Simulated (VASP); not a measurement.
Set up this calculation in VASP 6.6.1, as the native input.

```yaml
Task: single point
Functional: PBEsol
Potentials_or_basis: VASP PAW PBE potentials, release 64 (Mg, O)
Cutoff: 520 eV
k_mesh: 10 × 10 × 10
Occupations: fermi-dirac, width 0.05 eV
Spin: no spin polarisation
Ladder: free
Further_INCAR_settings: ALGO = Normal; EDIFF = 1e-07; NBANDS = 14
```

The structure of MgO2 lies in POSCAR:

```
MgO2
1.0
    1.6047610160      0.9265092046      3.4939788749
   -1.6047610160      0.9265092046      3.4939788749
    0.0000000000     -1.8530184092      3.4939788749
Mg O
1 2
Direct
    0.0111100000     -0.0033120000     -0.0034200000
    0.5825210000      0.5744040000      0.5584220000
    0.4303450000      0.4253690000      0.4364090000
```

The cell comes from a database or a generator and needn't be the stable form of this composition.

The cell isn't the ideal one: atoms moved at random, drawn with an rms of 0.05 Å.

The input as run:

INCAR

```
PREC     = Accurate       # precision mode
ENCUT    = 520            # plane-wave cutoff, eV
EDIFF    = 1E-7           # SCF threshold, eV
ISMEAR   = -1             # smearing method
SIGMA    = 0.05           # smearing width, eV
LREAL    = F              # projectors in reciprocal space
LASPH    = T              # aspherical terms in the spheres
NELM     = 100            # most SCF steps
ALGO     = Normal         # electronic algorithm
ISIF     = 2              # what is computed and relaxed
LWAVE    = F              # write WAVECAR
LCHARG   = T              # write CHGCAR
GGA      = PS             # functional
LELF     = T              # ELF
LVHAR    = T            
NBANDS   = 14             # bands
```

KPOINTS

```
regular mesh
0
Gamma
  10 10 10
```

Potentials or basis: VASP PAW PBE potentials, release 64 (Mg, O).

The run is started by

```console
$ cat potpaw_PBE.64/Mg/POTCAR potpaw_PBE.64/O/POTCAR > POTCAR
$ mpirun -np 1 vasp_std > vasp.out
```

Results of the run:

```yaml
Pressure: -4.6 GPa
Largest_force: 0.256 eV/Å
Band_gap_on_the_k_mesh: 2.24 eV, direct
```

Caveat: the PAW data sets were made with another functional, which shifts forces and pressure a little.

Wall time 3.6 min on 1 thread of Intel(R) Xeon(R) Platinum 8488C (Sapphire Rapids), on a shared host, peak memory 0.33 GiB.
